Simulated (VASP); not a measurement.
# ZnCdO2 (P4/mmm) in VASP: further runs, part 2 of 2

VASP 6.6.1. The steps go on from the part before.

## 3. Single point, PBE

INCAR reads:

```
PREC = Accurate
ENCUT = 600
EDIFF = 1E-6
ISMEAR = -1
SIGMA = 0.02
LREAL = False
LASPH = True
NELM = 120
ALGO = Normal
ISIF = 2
LWAVE = False
LCHARG = False
GGA = PE
NBANDS = 26
GGA_COMPAT = False
```

KPOINTS reads:

```
regular mesh
0
Gamma
  6 6 4
```

POSCAR reads:

```
ZnCdO2
1.0
    3.2014430194      0.0000000000      0.0000000000
    0.0000000000      3.2014430194      0.0000000000
    0.0000000000      0.0000000000      4.5150801529
Cd O Zn
1 2 1
Direct
    0.0000000000      0.0000000000      0.0000000000
    0.0000000000      0.0000000000      0.5000000000
    0.5000000000      0.5000000000      0.0000000000
    0.5000000000      0.5000000000      0.5000000000
```

Potentials or basis: VASP PAW PBE potentials, release 64 (Cd, O, Zn).

Launch:

```sh
cat potpaw_PBE.64/Cd/POTCAR potpaw_PBE.64/O/POTCAR potpaw_PBE.64/Zn/POTCAR > POTCAR
mpirun -np 1 vasp_std > vasp.out
```

OUTCAR:

```text
PREC = Accurate
   ENCUT = 600
   EDIFF = 1E-6
   ISMEAR = -1
   LREAL = False
   LASPH = True
   NELM = 120
   ISIF = 2
   GGA = PE

 ion  position               nearest neighbor table
   1  0.000  0.000  0.000-   2 2.26   2 2.26   3 2.26   3 2.26   3 2.26   3 2.26   4 3.20   4 3.20
                             4 3.20   4 3.20   4 3.20   4 3.20   4 3.20   4 3.20
   2  0.000  0.000  0.500-   1 2.26   1 2.26   4 2.26   4 2.26   4 2.26   4 2.26
   3  0.500  0.500  0.000-   4 2.26   4 2.26   1 2.26   1 2.26   1 2.26   1 2.26
   4  0.500  0.500  0.500-   3 2.26   3 2.26   2 2.26   2 2.26   2 2.26   2 2.26   1 3.20   1 3.20
                             1 3.20   1 3.20   1 3.20   1 3.20   1 3.20   1 3.20

  LATTYP: Found a simple tetragonal cell.
 ALAT       =     3.2014430194
 C/A-ratio  =     1.4103265701

  Lattice vectors:

 A1 = (   3.2014430194,   0.0000000000,   0.0000000000)
 A2 = (   0.0000000000,   3.2014430194,   0.0000000000)
 A3 = (   0.0000000000,   0.0000000000,   4.5150801529)

Analysis of symmetry for initial positions (statically):
=====================================================================
 Subroutine PRICEL returns:
 Original cell was already a primitive cell.

 Routine SETGRP: Setting up the symmetry group for a
 simple tetragonal supercell.

 Subroutine GETGRP returns: Found 16 space group operations
 (whereof 16 operations were pure point group operations)
 out of a pool of 16 trial point group operations.

The static configuration has the point symmetry D_4h.

Analysis of symmetry for dynamics (positions and initial velocities):
=====================================================================
 Subroutine PRICEL returns:
 Original cell was already a primitive cell.

 Routine SETGRP: Setting up the symmetry group for a
 simple tetragonal supercell.

 Subroutine GETGRP returns: Found 16 space group operations
 (whereof 16 operations were pure point group operations)
 out of a pool of 16 trial point group operations.

The dynamic configuration has the point symmetry D_4h.

 Subroutine INISYM returns: Found 16 space group operations
 (whereof 16 operations are pure point group operations),
 and found     1 'primitive' translations

----------------------------------------------------------------------------------------

                                     Primitive cell

  volume of cell :      46.2761

  direct lattice vectors                    reciprocal lattice vectors
     3.201443019  0.000000000  0.000000000     0.312359144  0.000000000  0.000000000
     0.000000000  3.201443019  0.000000000     0.000000000  0.312359144  0.000000000
     0.000000000  0.000000000  4.515080153     0.000000000  0.000000000  0.221480011

  length of vectors
     3.201443019  3.201443019  4.515080153     0.312359144  0.312359144  0.221480011

  position of ions in fractional coordinates (direct lattice)
     0.000000000  0.000000000  0.000000000
     0.000000000  0.000000000  0.500000000
     0.500000000  0.500000000  0.000000000
     0.500000000  0.500000000  0.500000000

  ion indices of the primitive-cell ions
   primitive index   ion index
                 1           1
                 2           2
                 3           3
                 4           4

[... 25 lines left out ...]

 Following reciprocal coordinates:
            Coordinates               Weight
  0.000000  0.000000  0.000000      1.000000
  0.166667  0.000000  0.000000      4.000000
  0.333333  0.000000  0.000000      4.000000
  0.500000  0.000000  0.000000      2.000000
  0.166667  0.166667  0.000000      4.000000
  0.333333  0.166667  0.000000      8.000000
[... 16 lines left out ...]
  0.333333  0.000000  0.500000      4.000000
  0.500000  0.000000  0.500000      2.000000
 [... further k-points ...]
   k-points           NKPTS =     30   k-points in BZ     NKDIM =     30   number of bands    NBANDS=     26
   number of dos      NEDOS =    301   number of ions     NIONS =      4
   total plane-waves  NPLWV =  28224
   dimension x,y,z NGX =    28 NGY =   28 NGZ =   36
   dimension x,y,z NGXF=    56 NGYF=   56 NGZF=   72
   ions per type =               1   2   1
   NGX,Y,Z   is equivalent  to a cutoff of  14.54, 14.54, 13.26 a.u.
   NGXF,Y,Z  is equivalent  to a cutoff of  29.08, 29.08, 26.51 a.u.
 SYSTEM =  unknown system
   PREC   = accura    normal or accurate (medium, high low for compatibility)
   ISTART =      0    job   : 0-new  1-cont  2-samecut
   ICHARG =      2    charge: 1-file 2-atom 10-const
   ISPIN  =      1    spin polarized calculation?
   LNONCOLLINEAR =      F non collinear calculations
   LSORBIT =      F    spin-orbit coupling
   LASPH  =      T    aspherical Exc in radial PAW
   ENCUT  =  600.0 eV  44.10 Ry    6.64 a.u.   6.39  6.39  9.02*2*pi/ulx,y,z
   NELM   =    120;   NELMIN=  2; NELMDL= -5     # of ELM steps
   EDIFF  = 0.1E-05   stopping-criterion for ELM
   LREAL  =      F    real-space projection
   EDIFFG = 0.1E-04   stopping-criterion for IOM
   NSW    =      0    number of steps for IOM
   IBRION =     -1    ionic relax: 0-MD 1-quasi-New 2-CG
   NFREE  =      0    steps in history (QN), initial steepest desc. (CG)
   ISIF   =      2    stress and relaxation
   ISYM   =      2    0-nonsym 1-usesym 2-fastsym
   POTIM  = 0.5000    time-step for ionic-motion
   TEBEG  =    0.0;   TEEND  =   0.0 temperature during run
   PSTRESS=    0.0 pullay stress
   NELECT =      36.0000    total number of electrons
   NUPDOWN=      -1.0000    fix difference up-down
   EMIN   =  10.00;   EMAX   =-10.00  energy-range for DOS
   EFERMI =   0.00;   METHOD = LEGACY
   ISMEAR =    -1;   SIGMA  =   0.02  broadening in eV -4-tet -1-fermi 0-gaus
   EFERMI_NEDOS =   21; number of points for ismear=-14 and -15
   IALGO  =     38    algorithm
   IMIX   =      4    mixing-type and parameters
     AMIX     =   0.40;   BMIX     =  1.00
     AMIX_MAG =   1.60;   BMIX_MAG =  1.00
  volume/ion in A,a.u.               =      11.57        78.07
  Fermi-wavevector in a.u.,A,eV,Ry     =   1.505648  2.845261 30.844062  2.266975
  Thomas-Fermi vector in A             =   2.616469
   LORBIT       =      0    0 simple, 1 ext, 2 COOP (PROOUT), +10 PAW based schemes
   GGA     = PE    functional components
   LHFCALC =     F    Hartree Fock is set to
   AEXX    =    0.0000 exact exchange contribution
   IVDW    =     0    specifies the selected vdW correction
   LEPSILON=     F    determine dielectric tensor
   LRPA    =     F    only Hartree local field effects (RPA)
 non-spin polarized calculation
  energy-cutoff  :      600.00
  volume of cell :       46.28
 maximum number of plane-waves:      1562
 NGX is ok and might be reduce to    28
   NGX = 13   NGY = 13   NGZ = 19

 number of electron      35.9999996 magnetization

 Free energy of the ion-electron system (eV)
  ---------------------------------------------------
  ext. energy  EPLUGINS =         0.00000000
  ---------------------------------------------------
  free energy    TOTEN  =       -15.90753052 eV

  energy without entropy =      -15.90680051  energy(sigma->0) =      -15.90716552

 E-fermi :   2.6507     XC(G=0): -11.8734

 val. band max:        2.6377394227   @ k =   0.5000   0.0000   0.5000
 cond. band min:       3.6760396352   @ k =   0.1667   0.0000   0.0000
 fundamental gap:      1.0383002125
 Fermi energy:         2.6506579530

 k-point     1 :       0.0000    0.0000    0.0000
  band No.  band energies     occupation
      1     -15.5950      2.00000
      2     -14.6721      2.00000
      3      -4.5926      2.00000
      4      -3.8788      2.00000
      5      -3.8788      2.00000
      6      -3.7078      2.00000
[... 685 lines left out ...]
     25      14.9663      0.00000
     26      15.4888      0.00000

 [... further k-points ...]

------------------------ aborting loop because EDIFF is reached ----------------------------------------

  FORCE on cell =-STRESS in cart. coord.  units (eV):
  Direction    XX          YY          ZZ          XY          YZ          ZX
  --------------------------------------------------------------------------------------
  -------------------------------------------------------------------------------------
  Total        2.1449966      2.1449966      2.0947426      0.0000000      0.0000000      0.0000000
  in kB       74.2643156     74.2643156     72.5244154      0.0000000      0.0000000      0.0000000
  external PRESSURE =      73.6843489 kB  Pullay stress =       0.0000000 kB

 VOLUME and BASIS-vectors are now :
 -----------------------------------------------------------------------------
  energy-cutoff  :      600.00
  volume of cell :       46.28
      direct lattice vectors                 reciprocal lattice vectors
     3.201443019  0.000000000  0.000000000     0.312359144  0.000000000  0.000000000
     0.000000000  3.201443019  0.000000000     0.000000000  0.312359144  0.000000000
     0.000000000  0.000000000  4.515080153     0.000000000  0.000000000  0.221480011

 POSITION                                       TOTAL-FORCE (eV/Angst)
 -----------------------------------------------------------------------------------
      0.00000      0.00000      0.00000         0.000000      0.000000      0.000000
      0.00000      0.00000      2.25754         0.000000      0.000000      0.000000
      1.60072      1.60072      0.00000         0.000000      0.000000      0.000000
      1.60072      1.60072      2.25754         0.000000      0.000000      0.000000
 -----------------------------------------------------------------------------------
    total drift:                                0.000000      0.000000      0.000000

  FREE ENERGIE OF THE ION-ELECTRON SYSTEM (eV)
  ---------------------------------------------------
  free  energy   TOTEN  =       -15.9075305238 eV

  energy  without entropy=      -15.9068005134  energy(sigma->0) =      -15.90716552
```

stdout:

```text
POSCAR found type information on POSCAR CdO Zn
 POSCAR found :  3 types and       4 ions
 scaLAPACK will be used
 LDA part: xc-table for (Slater+PW92), standard interpolation
 POSCAR, INCAR and KPOINTS ok, starting setup
 FFT: planning ... GRIDC
 FFT: planning ... GRID_SOFT
 FFT: planning ... GRID
 WAVECAR not read
 entering main loop
```

Wall time 44 s (1 thread of Intel Xeon (Emerald Rapids), shared host); peak memory 0.2 GiB.

Results:

| Property | Result |
| --- | --- |
| Free energy | -15.9075 eV |
| Pressure | 7.4 GPa |
| Band gap on the k mesh | zero (bands 18 and 19 overlap by 0.53 eV) |

Caveat: the cell stands under pressure; semilocal functionals underestimate gaps, and a narrow one can read as zero.

The gap in the log of VASP goes by the Fermi energy; the results here count the filled bands.